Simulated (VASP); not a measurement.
# Si (P1) in VASP: notebook, part 2 of 2

VASP 6.6.1. Earlier steps stand in the parts before.

## 3. Single point, LDA

INCAR reads:

```
ALGO = Normal
EDIFF = 1E-6
ENCUT = 500
GGA_COMPAT = False
ISIF = 2
ISMEAR = -1
ISYM = 0
LASPH = True
LCHARG = False
LREAL = False
LWAVE = False
NBANDS = 46
NELM = 120
PREC = Accurate
SIGMA = 0.05
```

KPOINTS reads:

```
Automatic mesh
0
Gamma
  1 1 1
  0.25 0.25 0.25
```

POSCAR reads:

```
Si
1.0
   10.8655790000      0.0000000000      0.0000000000
    0.0000000000      5.4327900000      0.0000000000
    0.0000000000      0.0000000000      5.4327900000
Si
16
Direct
    0.9977800000      0.0022420000      0.0131860000
    0.4981010000      0.0140370000      0.9751840000
    0.1182900000      0.2396770000      0.2357170000
    0.6307430000      0.2574130000      0.2553030000
    0.2390640000      0.4816650000      0.0021720000
    0.7579710000      0.5125310000      0.9845270000
    0.3701280000      0.7717840000      0.2383840000
    0.8622930000      0.7404030000      0.2387900000
    0.2547800000      0.9876350000      0.5087840000
    0.7514370000      0.9902120000      0.5189370000
    0.3756150000      0.2527130000      0.7357220000
    0.8775170000      0.2291800000      0.7630990000
    0.9915070000      0.4995010000      0.5093160000
    0.5074020000      0.4701680000      0.5046190000
    0.1180140000      0.7370080000      0.7382630000
    0.6374900000      0.7399810000      0.7808460000
```

Potentials or basis: VASP PAW LDA potentials, release 64 (Si).

Started as:

```
$ cat potpaw_LDA.64/Si/POTCAR > POTCAR
$ mpirun -np 1 vasp_std > vasp.out
```

OUTCAR:

```text
EDIFF = 1E-6
   ENCUT = 500
   ISIF = 2
   ISMEAR = -1
   ISYM = 0
   LASPH = True
   LREAL = False
   NELM = 120
   PREC = Accurate

 ion  position               nearest neighbor table
   1  0.998  0.002  0.013-   3 2.20  12 2.25   8 2.39  15 2.45
   2  0.498  0.014  0.975-  11 2.27  16 2.37   7 2.39   4 2.48
   3  0.118  0.240  0.236-   1 2.20   5 2.25  13 2.47   9 2.51
   4  0.631  0.257  0.255-  14 2.23  10 2.42   6 2.45   2 2.48
   5  0.239  0.482  0.002-   3 2.25  15 2.39  11 2.42   7 2.48
   6  0.758  0.513  0.985-  16 2.11   8 2.17  12 2.35   4 2.45
[... 8 lines left out ...]
  15  0.118  0.737  0.738-  13 2.26   9 2.37   5 2.39   1 2.45
  16  0.637  0.740  0.781-   6 2.11  10 2.33   2 2.37  14 2.53

IMPORTANT INFORMATION: All symmetrisations will be switched off!
NOSYMM: (Re-)initialisation of all symmetry stuff for point group C_1.

----------------------------------------------------------------------------------------

                                     Primitive cell

  volume of cell :     320.6998

  direct lattice vectors                    reciprocal lattice vectors
    10.865579000  0.000000000  0.000000000     0.092033752  0.000000000  0.000000000
     0.000000000  5.432790000  0.000000000     0.000000000  0.184067487  0.000000000
     0.000000000  0.000000000  5.432790000     0.000000000  0.000000000  0.184067487

  length of vectors
    10.865579000  5.432790000  5.432790000     0.092033752  0.184067487  0.184067487

  position of ions in fractional coordinates (direct lattice)
     0.997780000  0.002242000  0.013186000
     0.498101000  0.014037000  0.975184000
     0.118290000  0.239677000  0.235717000
     0.630743000  0.257413000  0.255303000
     0.239064000  0.481665000  0.002172000
     0.757971000  0.512531000  0.984527000
[... 8 lines left out ...]
     0.118014000  0.737008000  0.738263000
     0.637490000  0.739981000  0.780846000

  ion indices of the primitive-cell ions
   primitive index   ion index
                 1           1
                 2           2
                 3           3
                 4           4
                 5           5
                 6           6
[... 8 lines left out ...]
                15          15
                16          16

----------------------------------------------------------------------------------------

 KPOINTS: Automatic mesh

Automatic generation of k-mesh.
 Grid dimensions read from file:
 generate k-points for:    1    1    1

 Generating k-lattice:

  Cartesian coordinates                     Fractional coordinates (reciprocal lattice)
     0.092033752  0.000000000  0.000000000     1.000000000  0.000000000  0.000000000
     0.000000000  0.184067487  0.000000000     0.000000000  1.000000000  0.000000000
     0.000000000  0.000000000  0.184067487     0.000000000  0.000000000  1.000000000

  Length of vectors
     0.092033752  0.184067487  0.184067487

  Shift w.r.t. Gamma in fractional coordinates (k-lattice)
     0.250000000  0.250000000  0.250000000

 Subroutine IBZKPT returns following result:
 ===========================================

 Found      4 irreducible k-points:

 Following reciprocal coordinates:
            Coordinates               Weight
  0.250000  0.250000  0.250000      2.000000
  0.250000 -0.250000  0.250000      2.000000
  0.250000 -0.250000 -0.250000      2.000000
  0.250000  0.250000 -0.250000      2.000000
   k-points           NKPTS =      4   k-points in BZ     NKDIM =      4   number of bands    NBANDS=     46
   number of dos      NEDOS =    301   number of ions     NIONS =     16
   total plane-waves  NPLWV = 128000
   dimension x,y,z NGX =    80 NGY =   40 NGZ =   40
   dimension x,y,z NGXF=   160 NGYF=   80 NGZF=   80
   ions per type =              16
   NGX,Y,Z   is equivalent  to a cutoff of  12.24, 12.24, 12.24 a.u.
   NGXF,Y,Z  is equivalent  to a cutoff of  24.48, 24.48, 24.48 a.u.
 SYSTEM =  unknown system
   PREC   = accura    normal or accurate (medium, high low for compatibility)
   ISTART =      0    job   : 0-new  1-cont  2-samecut
   ICHARG =      2    charge: 1-file 2-atom 10-const
   ISPIN  =      1    spin polarized calculation?
   LNONCOLLINEAR =      F non collinear calculations
   LSORBIT =      F    spin-orbit coupling
   LASPH  =      T    aspherical Exc in radial PAW
   ENCUT  =  500.0 eV  36.75 Ry    6.06 a.u.  19.81  9.91  9.91*2*pi/ulx,y,z
   NELM   =    120;   NELMIN=  2; NELMDL= -5     # of ELM steps
   EDIFF  = 0.1E-05   stopping-criterion for ELM
   LREAL  =      F    real-space projection
   EDIFFG = 0.1E-04   stopping-criterion for IOM
   NSW    =      0    number of steps for IOM
   IBRION =     -1    ionic relax: 0-MD 1-quasi-New 2-CG
   NFREE  =      0    steps in history (QN), initial steepest desc. (CG)
   ISIF   =      2    stress and relaxation
   ISYM   =      0    0-nonsym 1-usesym 2-fastsym
   POTIM  = 0.5000    time-step for ionic-motion
   TEBEG  =    0.0;   TEEND  =   0.0 temperature during run
   PSTRESS=    0.0 pullay stress
   NELECT =      64.0000    total number of electrons
   NUPDOWN=      -1.0000    fix difference up-down
   EMIN   =  10.00;   EMAX   =-10.00  energy-range for DOS
   EFERMI =   0.00;   METHOD = LEGACY
   ISMEAR =    -1;   SIGMA  =   0.05  broadening in eV -4-tet -1-fermi 0-gaus
   EFERMI_NEDOS =   21; number of points for ismear=-14 and -15
   IALGO  =     38    algorithm
   IMIX   =      4    mixing-type and parameters
     AMIX     =   0.40;   BMIX     =  1.00
     AMIX_MAG =   1.60;   BMIX_MAG =  1.00
  volume/ion in A,a.u.               =      20.04       135.26
  Fermi-wavevector in a.u.,A,eV,Ry     =   0.956684  1.807871 12.452659  0.915245
  Thomas-Fermi vector in A             =   2.085634
   LORBIT       =      0    0 simple, 1 ext, 2 COOP (PROOUT), +10 PAW based schemes
   GGA     = CA    functional components
   LHFCALC =     F    Hartree Fock is set to
   AEXX    =    0.0000 exact exchange contribution
   IVDW    =     0    specifies the selected vdW correction
   LEPSILON=     F    determine dielectric tensor
   LRPA    =     F    only Hartree local field effects (RPA)
 non-spin polarized calculation
  energy-cutoff  :      500.00
  volume of cell :      320.70
 maximum number of plane-waves:      8134
 NGX is ok and might be reduce to    80
   NGX = 39   NGY = 19   NGZ = 19

 number of electron      64.0000001 magnetization

 Free energy of the ion-electron system (eV)
  ---------------------------------------------------
  ext. energy  EPLUGINS =         0.00000000
  ---------------------------------------------------
  free energy    TOTEN  =       -92.99638244 eV

  energy without entropy =      -92.99637531  energy(sigma->0) =      -92.99637887

 E-fermi :   6.1214     XC(G=0):  -9.5978

 val. band max:        5.5093997444   @ k =   0.2500   0.2500   0.2500
 cond. band min:       6.7417753176   @ k =   0.2500  -0.2500   0.2500
 fundamental gap:      1.2323755732
 Fermi energy:         6.1214437716

 k-point     1 :       0.2500    0.2500    0.2500
  band No.  band energies     occupation
      1      -5.7232      2.00000
      2      -5.1399      2.00000
      3      -4.2100      2.00000
      4      -3.7947      2.00000
      5      -3.6299      2.00000
      6      -3.4142      2.00000
[... 36 lines left out ...]
     43       8.9807      0.00000
     44       9.1091      0.00000

 k-point     2 :       0.2500   -0.2500    0.2500
  band No.  band energies     occupation
      1      -5.7270      2.00000
      2      -5.1286      2.00000
      3      -4.2438      2.00000
      4      -3.7740      2.00000
      5      -3.6851      2.00000
      6      -3.3210      2.00000
[... 36 lines left out ...]
     43       9.0003      0.00000
     44       9.1455      0.00000

 k-point     3 :       0.2500   -0.2500   -0.2500
  band No.  band energies     occupation
      1      -5.7270      2.00000
      2      -5.1218      2.00000
      3      -4.2656      2.00000
      4      -3.8015      2.00000
      5      -3.5945      2.00000
      6      -3.3671      2.00000
[... 36 lines left out ...]
     43       8.9442      0.00000
     44       9.2164      0.00000

 k-point     4 :       0.2500    0.2500   -0.2500
  band No.  band energies     occupation
      1      -5.7252      2.00000
      2      -5.1350      2.00000
      3      -4.2420      2.00000
      4      -3.7807      2.00000
      5      -3.6523      2.00000
      6      -3.3023      2.00000
[... 36 lines left out ...]
     43       8.9796      0.00000
     44       9.1103      0.00000
 [bands above 44 left out]

------------------------ aborting loop because EDIFF is reached ----------------------------------------

  FORCE on cell =-STRESS in cart. coord.  units (eV):
  Direction    XX          YY          ZZ          XY          YZ          ZX
  --------------------------------------------------------------------------------------
  -------------------------------------------------------------------------------------
  Total       -1.8276413      1.2817278      1.4887967      0.9436072      0.4412383      1.9251616
  in kB       -9.1306739      6.4033563      7.4378473      4.7141468      2.2043732      9.6178737
  external PRESSURE =       1.5701766 kB  Pullay stress =       0.0000000 kB

 VOLUME and BASIS-vectors are now :
 -----------------------------------------------------------------------------
  energy-cutoff  :      500.00
  volume of cell :      320.70
      direct lattice vectors                 reciprocal lattice vectors
    10.865579000  0.000000000  0.000000000     0.092033752  0.000000000  0.000000000
     0.000000000  5.432790000  0.000000000     0.000000000  0.184067487  0.000000000
     0.000000000  0.000000000  5.432790000     0.000000000  0.000000000  0.184067487

 POSITION                                       TOTAL-FORCE (eV/Angst)
 -----------------------------------------------------------------------------------
     10.84146      0.01218      0.07164        -0.238152     -1.969405     -0.702306
      5.41216      0.07626      5.29797         0.808984     -0.525508      1.560089
      1.28529      1.30211      1.28060         0.657868      0.369564      2.580152
      6.85339      1.39847      1.38701         0.374126     -1.012156     -1.013334
      2.59757      2.61678      0.01180         1.132141      1.270174     -0.677542
      8.23579      2.78447      5.34873         0.188028     -3.133640      1.335670
[... 8 lines left out ...]
      1.28229      4.00401      4.01083         0.527313      0.705745      1.120250
      6.92670      4.02016      4.24217        -2.872394      1.185324     -2.528750
 -----------------------------------------------------------------------------------
    total drift:                                0.000001     -0.000075      0.000033

  FREE ENERGIE OF THE ION-ELECTRON SYSTEM (eV)
  ---------------------------------------------------
  free  energy   TOTEN  =       -92.9963824353 eV

  energy  without entropy=      -92.9963753082  energy(sigma->0) =      -92.99637887
```

Wall time 1.9 min (1 thread of Intel Xeon 8259CL, shared host); peak memory 0.26 GiB.

Results:

| Property | Result |
| --- | --- |
| Free energy | -92.9964 eV |
| Pressure | 0.2 GPa |
| Largest force | 4.006 eV/Å |
| Band gap on the k mesh | 1.23 eV (least direct gap 1.27 eV) |

Forces in eV/Å, atoms in the order of the input:
```
Si  -0.238 -1.969 -0.702
Si   0.809 -0.526  1.560
Si   0.658  0.370  2.580
Si   0.374 -1.012 -1.013
Si   1.132  1.270 -0.678
Si   0.188 -3.134  1.336
Si   0.881 -1.823 -0.144
Si   1.820  1.145  1.840
Si  -1.292  0.592 -0.566
Si  -0.414 -0.007 -1.032
Si  -0.940  0.003  0.610
Si  -0.108  1.096 -0.677
Si  -0.244 -0.808 -1.460
Si  -0.281  2.914 -0.245
Si   0.527  0.706  1.120
Si  -2.872  1.185 -2.529
```

Caveat: the k points lie up to 0.58 Å⁻¹ apart; a shifted mesh leaves out Γ, where band edges can lie; forces of over 1 eV/Å act on the atoms, so gaps and moduli don't describe the material at rest. A k mesh can miss the band edges.
